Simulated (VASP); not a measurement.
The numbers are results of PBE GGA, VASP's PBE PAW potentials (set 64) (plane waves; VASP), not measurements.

The input files of a VASP run:

File POSCAR:
```
Zn32Se31
1
   11.4825331920     0.0000000000     0.0000000000
    0.0000000000    11.4825331920     0.0000000000
   -0.0000000000    -0.0000000000    11.4825331920
Zn Se
32 31
Direct
  0.5022927063   0.0017685141   0.0023182207
  0.7509879697   0.2495436888   0.0009916947
  0.7520959360   0.0018023397   0.2506232730
  0.0004143814   0.0006514412   0.0007806775
  0.2508993594   0.2513243071   0.0012544864
  0.5013464598   0.5026882846   0.0017683074
  0.7476572520   0.7478058141   0.0031347048
  0.2539010464   0.0038710562   0.2535639862
  0.5314590979   0.2825709108   0.2706564412
  0.7202667547   0.4646402017   0.2719561892
  0.4973523142   0.0017053340   0.4987670201
  0.7156822346   0.2801099126   0.4731750859
  0.7489787653   0.0022431971   0.7479214160
  0.9994480032   0.4993550801   0.0013182915
  0.2504254056   0.7503789738   0.0010611814
  0.9996783629   0.2486965825   0.2507093041
  0.2504752486   0.5022687169   0.2509442384
  0.5004218300   0.7479096373   0.2494652395
  0.9971917211   0.0031226578   0.4985354123
  0.2524084275   0.2486053865   0.5002954005
  0.5277433802   0.4667490361   0.4758036424
  0.7506230383   0.7459270710   0.5012393234
  0.2505537847   0.0006972215   0.7504465005
  0.4985572664   0.2510954289   0.7502181045
  0.7511650884   0.5005280865   0.7451766726
  0.9967497418   0.7467665981   0.2545201362
  0.9956389433   0.5004443070   0.5014868610
  0.2527565139   0.7479600757   0.4987017038
  0.9969205752   0.2544321815   0.7457984282
  0.2513607767   0.4984599237   0.7486951350
  0.5042841360   0.7474301917   0.7460105407
  0.0000638947   0.7505925674   0.7501123544
  0.6247994632   0.1311242046   0.1318412772
  0.8744288216   0.3733873603   0.1273773700
  0.8678530239   0.1329406292   0.3756536395
  0.1268808064   0.1247921971   0.1255916574
  0.3803982518   0.3751664273   0.1305545757
  0.6248210217   0.6206865573   0.1311341116
  0.8745725417   0.8744877023   0.1254084581
  0.3842874111   0.1349322891   0.3733667478
  0.8671489133   0.6171185344   0.3744143071
  0.6228722377   0.1281469470   0.6217496666
  0.8689017442   0.3748092808   0.6189824860
  0.8759753239   0.1254275126   0.8738084317
  0.1243586946   0.6256488476   0.1253748895
  0.3759860699   0.8763613738   0.1259940238
  0.1248380725   0.3751331026   0.3765478995
  0.3818350891   0.6195615376   0.3750946188
  0.6253584185   0.8741482284   0.3750903599
  0.1235219293   0.1267273236   0.6256634704
  0.3762106536   0.3733055395   0.6232976646
  0.6253626461   0.6204935019   0.6207201783
  0.8742431721   0.8759285508   0.6240396355
  0.3750062921   0.1246899465   0.8773646370
  0.6261546663   0.3765082120   0.8740957235
  0.8739428161   0.6248947361   0.8764365377
  0.1255161509   0.8761026789   0.3736633783
  0.1260024143   0.6241799464   0.6245564578
  0.3763936984   0.8736915905   0.6258055727
  0.1249869674   0.3745574876   0.8749267590
  0.3756120545   0.6258472035   0.8741755771
  0.6247651000   0.8751834212   0.8760637075
  0.1254351174   0.8755824036   0.8757362068
```

**INCAR**
```
! general
SYSTEM  = Zn32Se31
PREC    = Normal
ENCUT   = 400
LREAL   = Auto
LASPH   = .TRUE.
ISYM    = 0
NELECT  = 572.0

! electronic loop
EDIFF   = 1E-5
NELM    = 100
NELMIN  = 4
ALGO    = Fast
LMAXMIX = 4

! smearing
ISMEAR  = 0
SIGMA   = 0.05

! functional
GGA     = PE

! spin
ISPIN   = 2
MAGMOM  = 63*0.0317
NUPDOWN = 2

! ions
IBRION  = 2
NSW     = 120
ISIF    = 2
EDIFFG  = -0.03

! output
LWAVE   = .FALSE.
LCHARG  = .FALSE.
LORBIT  = 10
```

KPOINTS:
```
Automatic mesh
0
Gamma
1 1 1
0 0 0
```

POTCAR, in this order: Zn Se (PBE.64 set). Program: vasp_gam.

Output

OSZICAR:
```
...
RMM:   3    -0.178766336929E+03   -0.10590E-01   -0.18352E-01  1384   0.959E-01    0.522E-01
RMM:   4    -0.178768011626E+03   -0.16747E-02   -0.25347E-02  1403   0.373E-01    0.485E-01
RMM:   5    -0.178767514655E+03    0.49697E-03   -0.10147E-02  1376   0.206E-01    0.102E-01
RMM:   6    -0.178767665311E+03   -0.15066E-03   -0.17364E-03  1381   0.833E-02    0.888E-02
RMM:   7    -0.178767561647E+03    0.10366E-03   -0.36426E-04  1421   0.336E-02    0.541E-02
RMM:   8    -0.178767528873E+03    0.32774E-04   -0.69010E-04  1385   0.384E-02    0.267E-02
RMM:   9    -0.178767511032E+03    0.17841E-04   -0.85470E-05  1155   0.211E-02    0.745E-03
RMM:  10    -0.178767511816E+03   -0.78361E-06   -0.12944E-05   853   0.521E-03
   9 F= -.17876751E+03 E0= -.17876751E+03  d E =-.530168E-01  mag=     2.0000
       N       E                     dE             d eps       ncg     rms          rms(c)
DAV:   1    -0.178733936724E+03    0.33574E-01   -0.99133E+01  1384   0.164E+01    0.107E+00
RMM:   2    -0.178783683275E+03   -0.49747E-01   -0.53913E-01  1376   0.160E+00    0.410E-01
RMM:   3    -0.178788887577E+03   -0.52043E-02   -0.65628E-02  1380   0.526E-01    0.335E-01
RMM:   4    -0.178789396159E+03   -0.50858E-03   -0.98158E-03  1406   0.238E-01    0.309E-01
RMM:   5    -0.178789185101E+03    0.21106E-03   -0.38387E-03  1376   0.111E-01    0.647E-02
RMM:   6    -0.178789232582E+03   -0.47482E-04   -0.58108E-04  1388   0.449E-02    0.556E-02
RMM:   7    -0.178789195155E+03    0.37427E-04   -0.13500E-04  1261   0.197E-02    0.346E-02
RMM:   8    -0.178789172770E+03    0.22385E-04   -0.21847E-04  1313   0.196E-02    0.134E-02
RMM:   9    -0.178789171719E+03    0.10508E-05   -0.23328E-05   903   0.111E-02
  10 F= -.17878917E+03 E0= -.17878917E+03  d E =-.746767E-01  mag=     2.0000
       N       E                     dE             d eps       ncg     rms          rms(c)
DAV:   1    -0.178793795178E+03   -0.46224E-02   -0.17230E+01  1408   0.719E+00    0.682E-01
RMM:   2    -0.178807098434E+03   -0.13303E-01   -0.14810E-01  1376   0.711E-01    0.209E-01
RMM:   3    -0.178808675642E+03   -0.15772E-02   -0.18813E-02  1384   0.265E-01    0.183E-01
RMM:   4    -0.178808766962E+03   -0.91320E-04   -0.27985E-03  1406   0.121E-01    0.155E-01
RMM:   5    -0.178808686992E+03    0.79970E-04   -0.94494E-04  1376   0.586E-02    0.323E-02
RMM:   6    -0.178808703824E+03   -0.16831E-04   -0.16038E-04  1378   0.228E-02    0.242E-02
RMM:   7    -0.178808694399E+03    0.94250E-05   -0.40638E-05   991   0.110E-02
  11 F= -.17880869E+03 E0= -.17880869E+03  d E =-.195227E-01  mag=     2.0000
       N       E                     dE             d eps       ncg     rms          rms(c)
DAV:   1    -0.178808129786E+03    0.57404E-03   -0.32277E+00  1456   0.311E+00    0.295E-01
RMM:   2    -0.178810666243E+03   -0.25365E-02   -0.28026E-02  1376   0.305E-01    0.889E-02
RMM:   3    -0.178810963985E+03   -0.29774E-03   -0.35406E-03  1384   0.114E-01    0.807E-02
RMM:   4    -0.178810978600E+03   -0.14614E-04   -0.51801E-04  1404   0.514E-02    0.671E-02
RMM:   5    -0.178810963245E+03    0.15354E-04   -0.17697E-04  1376   0.256E-02    0.145E-02
RMM:   6    -0.178810966835E+03   -0.35892E-05   -0.31481E-05   944   0.991E-03
  12 F= -.17881097E+03 E0= -.17881097E+03  d E =-.217951E-01  mag=     2.0000
       N       E                     dE             d eps       ncg     rms          rms(c)
DAV:   1    -0.178813404987E+03   -0.24417E-02   -0.34634E+00  1408   0.329E+00    0.324E-01
RMM:   2    -0.178816267407E+03   -0.28624E-02   -0.32509E-02  1376   0.316E-01    0.923E-02
RMM:   3    -0.178816622756E+03   -0.35535E-03   -0.41599E-03  1386   0.121E-01    0.868E-02
RMM:   4    -0.178816633723E+03   -0.10968E-04   -0.58288E-04  1404   0.539E-02    0.676E-02
RMM:   5    -0.178816617276E+03    0.16447E-04   -0.19173E-04  1376   0.269E-02    0.152E-02
RMM:   6    -0.178816620911E+03   -0.36349E-05   -0.35266E-05   976   0.105E-02
  13 F= -.17881662E+03 E0= -.17881662E+03  d E =-.565408E-02  mag=     2.0000
       N       E                     dE             d eps       ncg     rms          rms(c)
DAV:   1    -0.178815836966E+03    0.78031E-03   -0.21158E+00  1440   0.257E+00    0.254E-01
RMM:   2    -0.178817612849E+03   -0.17759E-02   -0.20119E-02  1376   0.249E-01    0.736E-02
RMM:   3    -0.178817833987E+03   -0.22114E-03   -0.25700E-03  1386   0.951E-02    0.693E-02
RMM:   4    -0.178817841553E+03   -0.75664E-05   -0.36530E-04  1406   0.429E-02    0.540E-02
RMM:   5    -0.178817831439E+03    0.10114E-04   -0.11954E-04  1362   0.212E-02    0.121E-02
RMM:   6    -0.178817833723E+03   -0.22837E-05   -0.21959E-05   884   0.822E-03
  14 F= -.17881783E+03 E0= -.17881783E+03  d E =-.686689E-02  mag=     2.0000
       N       E                     dE             d eps       ncg     rms          rms(c)
DAV:   1    -0.178817607819E+03    0.22362E-03   -0.38554E+00  1392   0.344E+00    0.348E-01
RMM:   2    -0.178821134862E+03   -0.35270E-02   -0.38570E-02  1376   0.344E-01    0.951E-02
RMM:   3    -0.178821562987E+03   -0.42813E-03   -0.47750E-03  1384   0.130E-01    0.930E-02
RMM:   4    -0.178821580374E+03   -0.17387E-04   -0.64118E-04  1394   0.573E-02    0.745E-02
RMM:   5    -0.178821564286E+03    0.16089E-04   -0.22039E-04  1376   0.287E-02    0.147E-02
RMM:   6    -0.178821568369E+03   -0.40832E-05   -0.35028E-05   990   0.109E-02
  15 F= -.17882157E+03 E0= -.17882157E+03  d E =-.373465E-02  mag=     2.0000
       N       E                     dE             d eps       ncg     rms          rms(c)
DAV:   1    -0.178817012261E+03    0.45520E-02   -0.56052E+00  1432   0.415E+00    0.420E-01
RMM:   2    -0.178822173974E+03   -0.51617E-02   -0.56459E-02  1376   0.417E-01    0.116E-01
RMM:   3    -0.178822802357E+03   -0.62838E-03   -0.69954E-03  1384   0.157E-01    0.113E-01
RMM:   4    -0.178822829586E+03   -0.27228E-04   -0.94513E-04  1394   0.699E-02    0.914E-02
RMM:   5    -0.178822805962E+03    0.23623E-04   -0.32810E-04  1376   0.348E-02    0.177E-02
RMM:   6    -0.178822811812E+03   -0.58503E-05   -0.51428E-05  1032   0.132E-02
  16 F= -.17882281E+03 E0= -.17882281E+03  d E =-.497809E-02  mag=     2.0000
       N       E                     dE             d eps       ncg     rms          rms(c)
DAV:   1    -0.178819686396E+03    0.31196E-02   -0.51924E+00  1424   0.399E+00    0.397E-01
RMM:   2    -0.178824309347E+03   -0.46230E-02   -0.50628E-02  1376   0.396E-01    0.112E-01
RMM:   3    -0.178824876034E+03   -0.56669E-03   -0.63401E-03  1384   0.150E-01    0.107E-01
RMM:   4    -0.178824904416E+03   -0.28382E-04   -0.88437E-04  1402   0.671E-02    0.875E-02
RMM:   5    -0.178824882377E+03    0.22039E-04   -0.29473E-04  1377   0.332E-02    0.171E-02
RMM:   6    -0.178824887862E+03   -0.54852E-05   -0.46664E-05  1029   0.127E-02
  17 F= -.17882489E+03 E0= -.17882489E+03  d E =-.207605E-02  mag=     2.0000
       N       E                     dE             d eps       ncg     rms          rms(c)
DAV:   1    -0.178824882993E+03   -0.61608E-06   -0.75763E-03  1504   0.153E-01    0.144E-02
RMM:   2    -0.178824887920E+03   -0.49273E-05   -0.55013E-05  1081   0.158E-02    0.423E-03
RMM:   3    -0.178824888262E+03   -0.34192E-06   -0.68195E-06   762   0.568E-03    0.307E-03
RMM:   4    -0.178824888241E+03    0.20758E-07   -0.10331E-06   740   0.283E-03
  18 F= -.17882489E+03 E0= -.17882489E+03  d E =-.207643E-02  mag=     2.0000
       N       E                     dE             d eps       ncg     rms          rms(c)
DAV:   1    -0.178825309108E+03   -0.42085E-03   -0.10022E+00  1408   0.175E+00    0.172E-01
RMM:   2    -0.178826107780E+03   -0.79867E-03   -0.86932E-03  1376   0.173E-01    0.533E-02
RMM:   3    -0.178826201822E+03   -0.94043E-04   -0.11058E-03  1379   0.650E-02    0.429E-02
RMM:   4    -0.178826208518E+03   -0.66954E-05   -0.16948E-04  1407   0.296E-02    0.353E-02
RMM:   5    -0.178826205004E+03    0.35140E-05   -0.45516E-05  1040   0.140E-02
  19 F= -.17882621E+03 E0= -.17882621E+03  d E =-.131676E-02  mag=     2.0000
```

OUTCAR:
```
------------------------ aborting loop because EDIFF is reached ----------------------------------------
  FORCE on cell =-STRESS in cart. coord.  units (eV):
  Direction    XX          YY          ZZ          XY          YZ          ZX
  --------------------------------------------------------------------------------------
  Total        7.9591468      7.9692176     13.1055641      0.0132044     -0.0339817     -0.4163146
  in kB        8.4229451      8.4336027     13.8692562      0.0139738     -0.0359619     -0.4405742
  external PRESSURE =      10.2419347 kB  Pullay stress =       0.0000000 kB
  volume of cell :     1513.96
      direct lattice vectors                 reciprocal lattice vectors
    11.482533192  0.000000000  0.000000000     0.087088797  0.000000000  0.000000000
     0.000000000 11.482533192  0.000000000     0.000000000  0.087088797  0.000000000
     0.000000000  0.000000000 11.482533192     0.000000000  0.000000000  0.087088797
  FREE ENERGIE OF THE ION-ELECTRON SYSTEM (eV)
  ---------------------------------------------------
  free  energy   TOTEN  =      -178.8262050035 eV

  energy  without entropy=     -178.8262050035  energy(sigma->0) =     -178.82620500

 total charge

# of ion       s       p       d       tot
------------------------------------------
    1        0.528   0.411   9.782  10.721
    2        0.532   0.425   9.783  10.739
    3        0.530   0.418   9.782  10.730
    4        0.530   0.414   9.782  10.726
    5        0.528   0.410   9.782  10.720
    6        0.532   0.426   9.783  10.740
    7        0.529   0.413   9.782  10.724
    8        0.526   0.396   9.781  10.702
    9        0.564   0.293   9.758  10.615
   10        0.557   0.310   9.760  10.628
   11        0.530   0.418   9.782  10.731
   12        0.563   0.294   9.759  10.616
   13        0.528   0.411   9.782  10.721
   14        0.529   0.413   9.782  10.724
   15        0.530   0.414   9.782  10.726
   16        0.530   0.418   9.782  10.730
   17        0.530   0.418   9.782  10.730
   18        0.530   0.418   9.782  10.731
   19        0.526   0.396   9.781  10.703
   20        0.530   0.418   9.782  10.730
   21        0.557   0.309   9.760  10.626
   22        0.530   0.418   9.782  10.731
   23        0.530   0.414   9.782  10.726
   24        0.532   0.425   9.782  10.739
   25        0.532   0.425   9.783  10.740
   26        0.525   0.396   9.781  10.702
   27        0.530   0.418   9.782  10.730
   28        0.525   0.397   9.781  10.703
   29        0.528   0.411   9.782  10.721
   30        0.529   0.413   9.782  10.724
   31        0.529   0.413   9.782  10.724
   32        0.531   0.414   9.782  10.727
   33        1.444   2.408   0.026   3.878
   34        1.444   2.410   0.026   3.880
   35        1.448   2.384   0.023   3.855
   36        1.442   2.417   0.025   3.884
   37        1.444   2.408   0.026   3.878
   38        1.444   2.410   0.026   3.880
   39        1.442   2.417   0.025   3.884
   40        1.448   2.385   0.023   3.855
   41        1.447   2.387   0.023   3.857
   42        1.444   2.408   0.026   3.878
   43        1.444   2.408   0.026   3.878
   44        1.441   2.422   0.026   3.889
   45        1.442   2.417   0.025   3.885
   46        1.442   2.417   0.025   3.884
   47        1.443   2.419   0.025   3.887
   48        1.447   2.386   0.023   3.856
   49        1.443   2.419   0.025   3.888
   50        1.442   2.417   0.025   3.884
   51        1.444   2.410   0.026   3.880
   52        1.444   2.410   0.026   3.880
   53        1.442   2.417   0.025   3.884
   54        1.441   2.422   0.026   3.889
   55        1.443   2.418   0.025   3.887
   56        1.441   2.422   0.026   3.890
   57        1.445   2.390   0.022   3.857
   58        1.442   2.417   0.025   3.885
   59        1.442   2.417   0.025   3.884
   60        1.444   2.407   0.025   3.875
   61        1.441   2.422   0.026   3.890
   62        1.444   2.407   0.025   3.875
   63        1.443   2.420   0.026   3.889
--------------------------------------------------
tot         61.808  87.505 313.711 463.024

 magnetization (x)

# of ion       s       p       d       tot
------------------------------------------
    1        0.007   0.003   0.001   0.010
    2        0.014   0.000  -0.000   0.014
    3        0.013   0.001  -0.000   0.014
    4        0.013   0.001  -0.000   0.014
    5        0.006   0.003   0.001   0.010
    6        0.014   0.000  -0.000   0.014
    7        0.006   0.003   0.001   0.010
    8        0.005   0.000  -0.000   0.006
    9        0.049   0.030   0.004   0.082
   10        0.044   0.031   0.004   0.078
   11        0.013   0.001  -0.000   0.014
   12        0.049   0.030   0.004   0.082
   13        0.007   0.003   0.001   0.010
   14        0.007   0.003   0.001   0.010
   15        0.013   0.001  -0.000   0.014
   16        0.014   0.001  -0.000   0.014
   17        0.014   0.001  -0.000   0.015
   18        0.014   0.001  -0.000   0.015
...
```
(Selected blocks of OUTCAR.)

File CONTCAR:
```
Zn32Se31
   1.00000000000000
    11.4825331920000000    0.0000000000000000    0.0000000000000000
     0.0000000000000000   11.4825331920000000    0.0000000000000000
     0.0000000000000000    0.0000000000000000   11.4825331920000000
  Zn              Se
    32    31
Direct
     0.4995654915021329    0.9998981543965471    0.0036260554161490
     0.7517832622488636    0.2480597858600240    0.9979859735222401
     0.7510045234493086    0.0050572787742566    0.2538557319384425
     0.0009071191277623    0.9995601113301050    0.0020349657104979
     0.2501571910627259    0.2493879912216847    0.0035371542842146
     0.4982584605528206    0.5017735408094304    0.9981396618190299
     0.7505229166243798    0.7503329583531609    0.0023732490632040
     0.2565879051742546    0.0061365077848660    0.2553767756802771
     0.5436432917209648    0.2928424928379755    0.2511518938326853
     0.7141590470002728    0.4635090716226155    0.2498211729142864
     0.4988993230192367    0.0049249842686508    0.4960217073240245
     0.7067448449033608    0.2918325240686776    0.4990433288598215
     0.7506091581334026    0.9997923805089362    0.7467265790197514
     0.0004581815351896    0.5005353451039636    0.0026172114869537
     0.2496481110328083    0.7507639528714375    0.0024523472169901
     0.9952071318550560    0.2489671532974170    0.2546145685797617
     0.2551754367042856    0.5000962178835491    0.2539901381060258
     0.4995847225325875    0.7449525531796714    0.2548722689973167
     0.9937916200968481    0.0060882564354579    0.4954019614104077
     0.2549546858820114    0.2487078790963743    0.4956803273714695
     0.5364472852675665    0.4633807096292138    0.5001828395834911
     0.7504573317852037    0.7450505747995175    0.4954343194161002
     0.2491252885370579    0.9993828327617714    0.7482939587586072
     0.4980376004340364    0.2479636558810695    0.7521991163171768
     0.7520626229879849    0.5017126102768446    0.7518345691228925
     0.9945237908534100    0.7441829959268309    0.2537429453728804
     0.9947358835254039    0.5002133118549336    0.4960167483844354
     0.2553859777912720    0.7443010320209079    0.4966120532396808
     0.9999248547550276    0.2497478567756355    0.7470878169257117
     0.2497015195403768    0.5003235590447955    0.7473829733935902
     0.4993318314724534    0.7502301689604683    0.7477947599055698
     0.0006016588626327    0.7506033438778984    0.7478595186057160
     0.6265431123632443    0.1274196078686078    0.1257624912906543
     0.8738845135391988    0.3733891600871498    0.1248909459014223
     0.8609300951228189    0.1388309442008906    0.3828795693387950
     0.1243859659000095    0.1253433503893946    0.1291890408611845
     0.3781301063707874    0.3762587172124927    0.1259098660817618
     0.6237433566155209    0.6235986396092630    0.1250457663097270
     0.8745946254015051    0.8759090668206250    0.1284902744276575
     0.3893609405062816    0.1390493241266532    0.3672744631976220
     0.8612365112954422    0.6109892713936266    0.3669193878935547
     0.6232960251971514    0.1271437129300213    0.6245591202312085
     0.8720284861767992    0.3760449613512900    0.6240766693500895
     0.8768841493172080    0.1230521809425449    0.8726355129523233
     0.1263399910458469    0.6241714206442495    0.1289412221331713
     0.3758878021765635    0.8737766084867681    0.1294585613090138
     0.1250272381349661    0.3749518008035814    0.3751420760205905
     0.3886458017917727    0.6111061251105134    0.3832404108462679
     0.6251055709032367    0.8751389288304464    0.3751024251531998
     0.1257179810371410    0.1254795335808042    0.6213771415249689
     0.3763104678459525    0.3733850115973652    0.6250995398167553
     0.6263504930182354    0.6235802061175907    0.6250819486568386
     0.8744408067975301    0.8736780704360730    0.6208742667508313
     0.3731026986599768    0.1228453450611499    0.8776193945130576
     0.6250860025210103    0.3750419959309531    0.8749254402841744
     0.8769316190942472    0.6268326814685818    0.8770808308945208
     0.1249720758399047    0.8748191379916976    0.3751173465522725
     0.1237164238327832    0.6240883514808971    0.6213161426057193
     0.3754791787637038    0.8758643391618993    0.6216608541581161
     0.1251402739110488    0.3748463492980933    0.8751755141662866
     0.3730284654786155    0.6267185892798334    0.8731402166883842
     0.6249878569866182    0.8752735627906267    0.8750637724250051
     0.1249832941841788    0.8747712135816010    0.8751650959854005
```

The cell is charged, with a uniform compensating background. The supercell is sampled at Γ alone, which is coarse: total energies, pressure and levels can be off, energies of defects by several tenths of an eV.

The cell is a supercell with a defect, built from ZnSe (zinc blende): vac_Se, charge -2. NUPDOWN = 2 holds it in a triplet state (2 μB), which need not be the ground state: the singlet has to be run separately and the energies compared. The spin isn't all bound to the vacancy: zinc atoms far from it carry about 0.014 μB each, nearly all of s character, as for an electron in the host's conduction band. The energy is thus not that of a fully localised -2 defect, and it holds no correction for the charge's periodic images.
